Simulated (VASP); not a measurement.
Level of theory: PBE GGA, VASP's PBE PAW potentials (set 64) (plane waves; VASP).

Input for VASP

**KPOINTS**
```
Automatic mesh
0
Gamma
8 8 8
0 0 0
```

### INCAR
```
ALGO  =  Normal
EDIFF  =  1E-6
ENCUT  =  520
GGA  =  PE
ISIF  =  2
ISMEAR  =  0
LASPH  =  .True.
LCHARG  =  .False.
LREAL  =  .False.
LWAVE  =  .False.
NELM  =  100
PREC  =  Accurate
SIGMA  =  0.05
SYSTEM  =  Be2C
```

File POSCAR:
```
Be2C
1
    0.0000000000     2.1596640000     2.2143700000
    2.1218710000     0.0000000000     2.2143700000
    2.1218710000     2.1596640000     0.0000000000
Be C
2 1
Direct
  0.2500000000   0.2500000000   0.2500000000
  0.7500000000   0.7500000000   0.7500000000
 -0.0130030000   0.0130030000   0.0130030000
```

POTCAR, in this order: Be C (PBE.64 set). Program: vasp_std.

The run wrote:

### OSZICAR
```
       N       E                     dE             d eps       ncg     rms          rms(c)
DAV:   1     0.634287790929E+01    0.63429E+01   -0.41452E+03  1528   0.919E+02
DAV:   2    -0.180195199702E+02   -0.24362E+02   -0.22823E+02  2440   0.128E+02
DAV:   3    -0.185110647388E+02   -0.49154E+00   -0.48030E+00  1832   0.183E+01
DAV:   4    -0.185159419971E+02   -0.48773E-02   -0.48773E-02  2440   0.135E+00
DAV:   5    -0.185159430577E+02   -0.10605E-05   -0.10605E-05  1936   0.220E-02    0.536E+00
DAV:   6    -0.174714980985E+02    0.10444E+01   -0.41718E+00  1632   0.115E+01    0.215E+00
DAV:   7    -0.174153539911E+02    0.56144E-01   -0.15427E-01  2256   0.322E+00    0.126E+00
DAV:   8    -0.174059725347E+02    0.93815E-02   -0.10733E-02  1560   0.150E+00    0.144E-01
DAV:   9    -0.174060136199E+02   -0.41085E-04   -0.15422E-04  2712   0.120E-01    0.109E-01
DAV:  10    -0.174060484278E+02   -0.34808E-04   -0.14275E-04  1664   0.103E-01    0.110E-02
DAV:  11    -0.174060464549E+02    0.19729E-05   -0.14895E-05  1992   0.279E-02    0.656E-03
DAV:  12    -0.174060474196E+02   -0.96478E-06   -0.14653E-06  1656   0.114E-02
   1 F= -.17406047E+02 E0= -.17406047E+02  d E =-.122636E-15
```

File OUTCAR:
```
------------------------ aborting loop because EDIFF is reached ----------------------------------------
  FORCE on cell =-STRESS in cart. coord.  units (eV):
  Direction    XX          YY          ZZ          XY          YZ          ZX
  --------------------------------------------------------------------------------------
  Total        1.4833033      0.2691480     -1.5104260      0.0000000      0.0000000      0.0000000
  in kB      117.0995408     21.2479145   -119.2407435      0.0000000      0.0000000      0.0000000
  external PRESSURE =       6.3689039 kB  Pullay stress =       0.0000000 kB
  volume of cell :       20.29
      direct lattice vectors                 reciprocal lattice vectors
     0.000000000  2.159664000  2.214370000    -0.235641092  0.231517495  0.225797857
     2.121871000  0.000000000  2.214370000     0.235641092 -0.231517495  0.225797857
     2.121871000  2.159664000  0.000000000     0.235641092  0.231517495 -0.225797857
  FREE ENERGIE OF THE ION-ELECTRON SYSTEM (eV)
  ---------------------------------------------------
  free  energy   TOTEN  =       -17.4060474196 eV

  energy  without entropy=      -17.4060474196  energy(sigma->0) =      -17.40604742
```
(Selected blocks of OUTCAR.)

The compound is Be2C in the antifluorite structure. The cell was not relaxed at this level, atoms are displaced from their ideal sites.
